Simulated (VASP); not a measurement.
# Zr2CO2 in VASP: single point with PBEsol

Aim: the single point of Zr2CO2 with PBEsol.

All numbers are computed with VASP 6.6.1; they aren't measurements. Logs are shortened: lines on timing, memory, paths and dates and some standing lists are left out, and cuts for length are marked.

### Step 1. The cell of the first run

The cell holds a sheet with vacuum, 5 atoms: a = 3.272 Å, b = 3.272 Å, c = 20.597 Å, α = 90.00°, β = 90.00°, γ = 120.00°.

### Step 2. Single point, PBEsol

Contents of INCAR:

```
ALGO = Normal
DIPOL = 0.5 0.5 0.500
EDIFF = 1E-6
ENCUT = 520
GGA = PS
GGA_COMPAT = F
IDIPOL = 3
ISIF = 2
ISMEAR = 0
LASPH = T
LCHARG = F
LDIPOL = T
LREAL = F
LWAVE = F
NBANDS = 28
NELM = 120
NELMDL = -8
PREC = Accurate
SIGMA = 0.03
```

Contents of KPOINTS:

```
k-points
0
Gamma
  12 12 1
```

Contents of POSCAR:

```
Zr2CO2
1.0
    3.2724961667      0.0000000000      0.0000000000
   -1.6362480833      2.8340648141      0.0000000000
    0.0000000000      0.0000000000     20.5972266646
O Zr C
2 2 1
Direct
    0.6666666667      0.3333333333      0.3884018043
    0.3333333333      0.6666666667      0.6115981957
    0.3333333333      0.6666666667      0.4326789329
    0.6666666667      0.3333333333      0.5673210671
    0.0000000000      0.0000000000      0.5000000000
```

Potentials or basis: VASP PAW PBE potentials, release 64 (O, Zr_sv, C).

Command:

```console
$ cat potpaw_PBE.64/O/POTCAR potpaw_PBE.64/Zr_sv/POTCAR potpaw_PBE.64/C/POTCAR > POTCAR
$ mpirun -np 1 vasp_std > vasp.out
```

OUTCAR:

```text
EDIFF = 1E-6
   ENCUT = 520
   GGA = PS
   ISIF = 2
   ISMEAR = 0
   LASPH = T
   LREAL = F
   NELM = 120
   NELMDL = -8
   PREC = Accurate

 ion  position               nearest neighbor table
   1  0.667  0.333  0.388-   3 2.10   3 2.10   3 2.10
   2  0.333  0.667  0.612-   4 2.10   4 2.10   4 2.10
   3  0.333  0.667  0.433-   1 2.10   1 2.10   1 2.10   5 2.34   5 2.34   5 2.34   4 3.36   4 3.36
                             4 3.36
   4  0.667  0.333  0.567-   2 2.10   2 2.10   2 2.10   5 2.34   5 2.34   5 2.34   3 3.36   3 3.36
                             3 3.36
   5  0.000  0.000  0.500-   4 2.34   3 2.34   4 2.34   3 2.34   4 2.34   3 2.34

  LATTYP: Found a hexagonal cell.
 ALAT       =     3.2724961667
 C/A-ratio  =     6.2940414947

  Lattice vectors:

 A1 = (   3.2724961667,   0.0000000000,   0.0000000000)
 A2 = (  -1.6362480833,   2.8340648141,   0.0000000000)
 A3 = (   0.0000000000,   0.0000000000,  20.5972266646)

Analysis of symmetry for initial positions (statically):
=====================================================================
 Subroutine PRICEL returns:
 Original cell was already a primitive cell.

 Routine SETGRP: Setting up the symmetry group for a
 hexagonal supercell.

 Subroutine GETGRP returns: Found 12 space group operations
 (whereof 12 operations were pure point group operations)
 out of a pool of 24 trial point group operations.

The static configuration has the point symmetry D_3d.

Analysis of symmetry for dynamics (positions and initial velocities):
=====================================================================
 Subroutine PRICEL returns:
 Original cell was already a primitive cell.

 Routine SETGRP: Setting up the symmetry group for a
 hexagonal supercell.

 Subroutine GETGRP returns: Found 12 space group operations
 (whereof 12 operations were pure point group operations)
 out of a pool of 24 trial point group operations.

The dynamic configuration has the point symmetry D_3d.

 Subroutine INISYM returns: Found 12 space group operations
 (whereof 12 operations are pure point group operations),
 and found     1 'primitive' translations

----------------------------------------------------------------------------------------

                                     Primitive cell

  volume of cell :     191.0283

  direct lattice vectors                    reciprocal lattice vectors
     3.272496167  0.000000000  0.000000000     0.305577134  0.176425041  0.000000000
[... 94 lines left out ...]
   POTIM  = 0.5000    time-step for ionic-motion
   TEBEG  =    0.0;   TEEND  =   0.0 temperature during run
   PSTRESS=    0.0 pullay stress
   NELECT =      40.0000    total number of electrons
   NUPDOWN=      -1.0000    fix difference up-down
   EMIN   =  10.00;   EMAX   =-10.00  energy-range for DOS
   EFERMI =   0.00;   METHOD = LEGACY
   ISMEAR =     0;   SIGMA  =   0.03  broadening in eV -4-tet -1-fermi 0-gaus
   EFERMI_NEDOS =   21; number of points for ismear=-14 and -15
   IALGO  =     38    algorithm
   IMIX   =      4    mixing-type and parameters
     AMIX     =   0.40;   BMIX     =  1.00
     AMIX_MAG =   1.60;   BMIX_MAG =  1.00
  volume/ion in A,a.u.               =      38.21       257.82
  Fermi-wavevector in a.u.,A,eV,Ry     =   0.972140  1.837079 12.858277  0.945057
  Thomas-Fermi vector in A             =   2.102415
   LORBIT       =      0    0 simple, 1 ext, 2 COOP (PROOUT), +10 PAW based schemes
   GGA     = PS    functional components
   LHFCALC =     F    Hartree Fock is set to
   AEXX    =    0.0000 exact exchange contribution
   IVDW    =     0    specifies the selected vdW correction
   LEPSILON=     F    determine dielectric tensor
   LRPA    =     F    only Hartree local field effects (RPA)
 non-spin polarized calculation
 Gauss-broadening in eV      SIGMA  =   0.03
  energy-cutoff  :      520.00
  volume of cell :      191.03
 maximum number of plane-waves:      5196
   NGX = 13   NGY = 13   NGZ = 77

 dipolmoment           0.000000      0.000000     -0.000000 electrons x Angstroem

 number of electron      40.0000010 magnetization

 dipolmoment           0.000000      0.000000      0.000000 electrons x Angstroem

 Free energy of the ion-electron system (eV)
  ---------------------------------------------------
  ext. energy  EPLUGINS =         0.00000000
  ---------------------------------------------------
  free energy    TOTEN  =       -49.58758082 eV

  energy without entropy =      -49.58758082  energy(sigma->0) =      -49.58758082

 E-fermi :  -0.7042     XC(G=0):  -4.3053

 val. band max:       -0.9660579483   @ k =   0.0000   0.0000   0.0000
 cond. band min:      -0.0445103424   @ k =   0.5000   0.0000   0.0000
 fundamental gap:      0.9215476059
 Fermi energy:        -0.7041705715

 k-point     1 :       0.0000    0.0000    0.0000
  band No.  band energies     occupation
      1     -49.5431      2.00000
      2     -49.4985      2.00000
      3     -28.0088      2.00000
      4     -27.6299      2.00000
      5     -27.3236      2.00000
      6     -27.3236      2.00000
[... 578 lines left out ...]
     27       5.7525      0.00000
     28       5.7525      0.00000

------------------------ aborting loop because EDIFF is reached ----------------------------------------

 vacuum level on the upper side and lower side of the slab       (xc-potential included)        -0.116        -0.116

  FORCE on cell =-STRESS in cart. coord.  units (eV):
  Direction    XX          YY          ZZ          XY          YZ          ZX
  --------------------------------------------------------------------------------------
  -------------------------------------------------------------------------------------
  Total        0.6919844      0.6919844      0.2806375      0.0000000      0.0000000     -0.0000000
  in kB        5.8037565      5.8037565      2.3537409      0.0000000      0.0000000     -0.0000000
  external PRESSURE =       4.6537513 kB  Pullay stress =       0.0000000 kB

 VOLUME and BASIS-vectors are now :
 -----------------------------------------------------------------------------
  energy-cutoff  :      520.00
  volume of cell :      191.03
      direct lattice vectors                 reciprocal lattice vectors
     3.272496167  0.000000000  0.000000000     0.305577134  0.176425041  0.000000000
    -1.636248083  2.834064814  0.000000000     0.000000000  0.352850081  0.000000000
     0.000000000  0.000000000 20.597226665     0.000000000  0.000000000  0.048550226

 POSITION                                       TOTAL-FORCE (eV/Angst)
 -----------------------------------------------------------------------------------
      1.63625      0.94469      8.00000        -0.000000      0.000000     -0.080531
     -0.00000      1.88938     12.59723         0.000000     -0.000000      0.080531
     -0.00000      1.88938      8.91199         0.000000      0.000000      0.007048
      1.63625      0.94469     11.68524        -0.000000      0.000000     -0.007048
      0.00000      0.00000     10.29861        -0.000000      0.000000      0.000000
 -----------------------------------------------------------------------------------
    total drift:                                0.000000      0.000000      0.000000

  FREE ENERGIE OF THE ION-ELECTRON SYSTEM (eV)
  ---------------------------------------------------
  free  energy   TOTEN  =       -49.5875808199 eV

  energy  without entropy=      -49.5875808199  energy(sigma->0) =      -49.58758082

 vacuum level on the upper side and lower side of the slab         4.300         4.300
```

OSZICAR:

```text
N       E                     dE             d eps       ncg     rms          rms(c)
DAV:   1     0.388554956367E+03    0.38855E+03   -0.20475E+04  1184   0.124E+03
DAV:   2    -0.169163004311E+02   -0.40547E+03   -0.39668E+03  1316   0.354E+02
DAV:   3    -0.560425577726E+02   -0.39126E+02   -0.38795E+02  1560   0.985E+01
[... 18 lines left out ...]
DAV:  22    -0.495875614837E+02   -0.30756E-04   -0.19919E-06  1172   0.427E-03    0.968E-04
DAV:  23    -0.495875742068E+02   -0.12723E-04   -0.34502E-07  1072   0.232E-03    0.660E-04
DAV:  24    -0.495875792705E+02   -0.50637E-05   -0.12264E-07   968   0.129E-03    0.276E-04
DAV:  25    -0.495875806063E+02   -0.13358E-05   -0.32446E-08   784   0.769E-04    0.116E-04
DAV:  26    -0.495875808199E+02   -0.21366E-06   -0.88218E-09   736   0.343E-04
   1 F= -.49587581E+02 E0= -.49587581E+02  d E =-.188609E-36
```

Run time: 3.6 min. Hardware: 1 thread of Intel Xeon (Emerald Rapids), shared host; peak memory 0.34 GiB.

What came out:

| Property | Result |
| --- | --- |
| Free energy | -49.5876 eV |
| Largest force | 0.081 eV/Å |
| Band gap on the k mesh | 0.92 eV (least direct gap 1.84 eV) |

Forces on the atoms (eV/Å):
```
O    0.000  0.000 -0.081
O    0.000  0.000  0.081
Zr   0.000  0.000  0.007
Zr   0.000  0.000 -0.007
C    0.000  0.000  0.000
```

Caveat: the PAW data sets were made with another functional, which shifts forces and pressure a little.
